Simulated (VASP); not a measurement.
The cell holds one C (diamond) (100) slab, with vacuum along c, ions free to move until forces fall under 0.03 eV/Å, dipole correction on. The surface cell is 1×1, so the surface atoms can't pair into the dimers of the real clean surface (2×1), which is lower in energy. No starting moments were set, so a magnetic state of the dangling bonds wasn't tried.

Data:

```
C
1.0
    2.51480     0.00000     0.00000
    0.00000     2.51480     0.00000
    0.00000     0.00000    25.62506
C
12
Direct
  0.25000   0.50000   0.31211
  0.25000   0.00000   0.34280
  0.75000   0.00000   0.37882
  0.75000   0.50000   0.41310
  0.25000   0.50000   0.44796
  0.25000   0.00000   0.48262
  0.75000   0.00000   0.51738
  0.75000   0.50000   0.55204
  0.25000   0.50000   0.58690
  0.25000   0.00000   0.62118
  0.75000   0.00000   0.65720
  0.75000   0.50000   0.68789
```

These are PBEsol GGA, VASP's PBE PAW potentials (set 64) (plane waves; VASP 6.6.1) values and carry that method's errors. Numerical set-up: 450 eV cut-off, 11×11×1 Γ-centred mesh, first-order Methfessel-Paxton smearing of 0.10 eV, potentials C.

Slab and bulk use different k-meshes, so the surface energy is good to a few per cent at best.

### Question
Predict its surface energy, work function, band gap (on the k-mesh).

### Answer

* **surface energy**: 8.91 J/m^2
* **work function**: 7.28 eV
* **band gap (on the k-mesh)**: none (metal, semimetal or under 0.01 eV)

The cell is a thin slab with vacuum, built from C (diamond): (100) face.
